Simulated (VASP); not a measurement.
OSZICAR of a VASP run on LaB6 (cab6):

### OSZICAR
```
       N       E                     dE             d eps       ncg     rms          rms(c)
DAV:   1     0.246903839623E+03    0.24690E+03   -0.12783E+04  1284   0.239E+03
DAV:   2    -0.803281493251E+01   -0.25494E+03   -0.24322E+03  1684   0.349E+02
DAV:   3    -0.537335077385E+02   -0.45701E+02   -0.37093E+02  1940   0.189E+02
DAV:   4    -0.560483760944E+02   -0.23149E+01   -0.23065E+01  2184   0.425E+01
DAV:   5    -0.561436247477E+02   -0.95249E-01   -0.94858E-01  2000   0.685E+00    0.967E+00
DAV:   6    -0.517960481640E+02    0.43476E+01   -0.11476E+01  1832   0.223E+01    0.495E+00
DAV:   7    -0.514855417077E+02    0.31051E+00   -0.46353E+00  2224   0.138E+01    0.202E+00
DAV:   8    -0.515451404267E+02   -0.59599E-01   -0.20563E+00  2146   0.152E+01    0.131E+00
DAV:   9    -0.514516130061E+02    0.93527E-01   -0.27355E-01  2088   0.473E+00    0.589E-01
DAV:  10    -0.514368595251E+02    0.14753E-01   -0.12351E-01  2100   0.332E+00    0.113E-01
DAV:  11    -0.514382771800E+02   -0.14177E-02   -0.11162E-02  2288   0.923E-01    0.130E-01
DAV:  12    -0.514376171269E+02    0.66005E-03   -0.28582E-03  2052   0.594E-01    0.416E-02
DAV:  13    -0.514375621876E+02    0.54939E-04   -0.67313E-04  2310   0.206E-01    0.964E-03
DAV:  14    -0.514375662573E+02   -0.40697E-05   -0.25881E-05  1708   0.374E-02    0.846E-03
DAV:  15    -0.514375678811E+02   -0.16238E-05   -0.13727E-05  2288   0.281E-02    0.341E-03
DAV:  16    -0.514375680886E+02   -0.20746E-06   -0.10650E-06  1320   0.107E-02
   1 F= -.47255621E+02 E0= -.47255809E+02  d E =-.472556E+02
```

Which electronic solver shows in the log?

It is blocked Davidson (ALGO = Normal, or the opening steps of other solvers). The INCAR had ALGO = Normal.

Can the final energy be trusted as converged?

The run converged. It stopped with EDIFF = 1E-6, NELM = 100, NSW = 40 and EDIFFG = -0.02 after 1 ionic step (PBEsol GGA, plane waves, VASP's PBE PAW potentials (set 64)).

The compound is LaB6 in the cab6 structure. It was relaxed first under an external pressure of 10 GPa, and this run keeps that pressure (PSTRESS = 100). F and E0 on the last line are therefore enthalpies: they include the PV term, which the energies on the DAV lines leave out. The electron count is odd and the run is not spin-polarised, which forces a metal.
